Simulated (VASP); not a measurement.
A convergence study with VASP on C (diamond): a few settings are varied, all else stays as given below, so the limit is that of these other settings. The cell's lengths are 1 % over those of the tabulated start and one atom is moved, so it is off equilibrium.

```xyz
2
Lattice="0.0000 1.8013 1.8013 1.8013 0.0000 1.8013 1.8013 1.8013 0.0000" Properties=species:S:1:pos:R:3 pbc="T T T"
C      0.0000     0.0000     0.0000
C      0.9613     0.9007     0.9007
```

All values below come from PBEsol GGA, VASP's PBE PAW potentials (set 64) (plane waves; VASP). The last row used: LREAL = Auto, 700 eV cut-off, 10×10×10 Γ-centred mesh, Gaussian smearing of 0.050 eV, potentials C.

Gaps are read on the run's mesh, which can miss a band edge.

```tsv
setting	E (eV/atom)	pressure (GPa)	largest force (eV/Å)	gap on the mesh (eV)	plane waves
ENCUT = 400, LREAL = .FALSE., PREC = Normal	-9.5863	-19.32	2.092	2.969	222
ENCUT = 500, LREAL = .FALSE., PREC = Normal	-9.5819	…	2.098	3.002	307
ENCUT = 600, LREAL = .FALSE., PREC = Normal	-9.5837	-15.61	2.099	3.003	396
ENCUT = 700, LREAL = .FALSE., PREC = Normal	-9.5863	-15.82	2.094	3.004	531
ENCUT = 400, LREAL = .FALSE., PREC = Accurate	…	…	2.093	2.969	222
ENCUT = 500, LREAL = .FALSE., PREC = Accurate	-9.5819	-14.95	2.098	3.002	307
ENCUT = 600, LREAL = .FALSE., PREC = Accurate	-9.5837	-15.61	2.099	3.003	396
ENCUT = 700, LREAL = .FALSE., PREC = Accurate	-9.5863	-15.82	2.094	3.004	531
ENCUT = 400, LREAL = Auto, PREC = Normal	-9.5862	-19.14	2.090	2.969	222
ENCUT = 500, LREAL = Auto, PREC = Normal	-9.5808	-14.98	2.111	3.002	307
ENCUT = 600, LREAL = Auto, PREC = Normal	-9.5839	-15.59	2.099	3.003	396
ENCUT = 700, LREAL = Auto, PREC = Normal	-9.5860	-15.87	2.088	3.004	531
ENCUT = 400, LREAL = Auto, PREC = Accurate	-9.5845	-19.40	2.093	2.969	222
ENCUT = 500, LREAL = Auto, PREC = Accurate	-9.5819	-14.99	2.094	3.002	307
ENCUT = 600, LREAL = Auto, PREC = Accurate	-9.5839	-15.59	2.099	3.003	396
ENCUT = 700, LREAL = Auto, PREC = Accurate	-9.5865	-15.82	2.094	3.004	531
```

### Question
Some entries are withheld; supply them.

### Answer

- ENCUT = 400, LREAL = .FALSE., PREC = Accurate, E (eV/atom): -9.5844
- ENCUT = 400, LREAL = .FALSE., PREC = Accurate, pressure (GPa): -19.41
- ENCUT = 500, LREAL = .FALSE., PREC = Normal, pressure (GPa): -14.92

Left out are rungs that failed or repeat a setting and relaxations that didn't move; long series are thinned to 24 rows.

The compound is C in the diamond structure. The cell was not relaxed at this level, it is distorted from the ideal structure.
